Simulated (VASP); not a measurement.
```
SnS2
1.0
    1.82500    -3.16099     0.00000
    1.82500     3.16099     0.00000
    0.00000     0.00000     5.90000
Sn S
1 2
Cartesian
  0.00000   0.00000   0.00000
  1.82500   1.05367   1.47500
  1.82500  -1.05367   4.42500
```

These are PBE GGA, VASP's PBE PAW potentials (set 64) (plane waves; VASP) values and carry that method's errors. Settings: 800 eV cut-off, 8×8×4 Γ-centred mesh, Gaussian smearing of 0.050 eV, potentials Sn_d S.

Give the stress tensor in GPa (positive for a compressed cell).

```
3.33  0.00  0.00
0.00  3.33  0.00
0.00  0.00  2.91
```
The pressure is its mean diagonal, 3.19 GPa.

The compound is SnS2 in the 1T layered structure. The cell was not relaxed at this level. The run is one of a series of settings (ENCUT = 800 against the base run), some of them coarse on purpose.
